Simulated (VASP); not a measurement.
These are PBE GGA, VASP's PBE PAW potentials (set 64) (plane waves; VASP 6.6.1) values and carry that method's errors.

A VASP calculation is set up with these files.

### INCAR
```
! general
SYSTEM =Tc
PREC   =Accurate
ENCUT  =480   ! plane-wave cut-off (eV)
LREAL  =.False.
LASPH  =.True.   ! aspherical one-centre terms

! electronic loop
EDIFF  =1E-7   ! SCF stop (eV)
NELM   =100   ! most electronic steps
ALGO   =Normal
LMAXMIX=4   ! l cut-off of mixed one-centre charges

! smearing
ISMEAR =1   ! Methfessel-Paxton
SIGMA  =0.1   ! width (eV)

! functional
GGA    =PE

! ions
IBRION =2   ! conjugate gradients
NSW    =30
ISIF   =2   ! forces and stress, cell fixed
EDIFFG =-0.01   ! ionic stop

! output
LWAVE  =.False.
LCHARG =.False.
```

POSCAR:
```
Tc
1
    1.3793244035    -2.3771744724     0.0000000000
    1.3793244035     2.3771744724     0.0000000000
    0.0000000000     0.0000000000     4.3974216093
Tc
2
Direct
  0.3333330000   0.6666670000   0.2500000000
  0.6666670000   0.3333330000   0.7500000000
```

KPOINTS:
```
Automatic mesh
0
Gamma
14 14 8
0 0 0
```

POTCAR, in this order: Tc_pv (PBE.64 set). Program: vasp_std.

**Question.** What does the run give for the energy per atom (σ→0), band gap (on the k-mesh)?

**Answer.** 
| Item | Result |
|---|---|
| energy per atom (σ→0) | -10.350 eV/atom |
| band gap (on the k-mesh) | none (metal, semimetal or under 0.01 eV) |

File OSZICAR:
```
...
   2 F= -.20699267E+02 E0= -.20698866E+02  d E =-.588105E-04
       N       E                     dE             d eps       ncg     rms          rms(c)
DAV:   1    -0.206986676350E+02    0.59919E-03   -0.28589E-01 12350   0.851E+00    0.563E-02
DAV:   2    -0.206993648947E+02   -0.69726E-03   -0.75437E-03  9713   0.882E-01    0.280E-02
DAV:   3    -0.206993600688E+02    0.48258E-05   -0.60159E-05 12033   0.854E-02    0.139E-02
DAV:   4    -0.206993581906E+02    0.18782E-05   -0.52622E-06 11058   0.343E-02    0.343E-03
DAV:   5    -0.206993582241E+02   -0.33475E-07   -0.27113E-07  8589   0.626E-03
   3 F= -.20699358E+02 E0= -.20699000E+02  d E =-.150205E-03
```

The compound is Tc in the hcp structure. This cell was strained or had an atom moved on purpose. Symmetry was kept, so distortions that lower it aren't found.
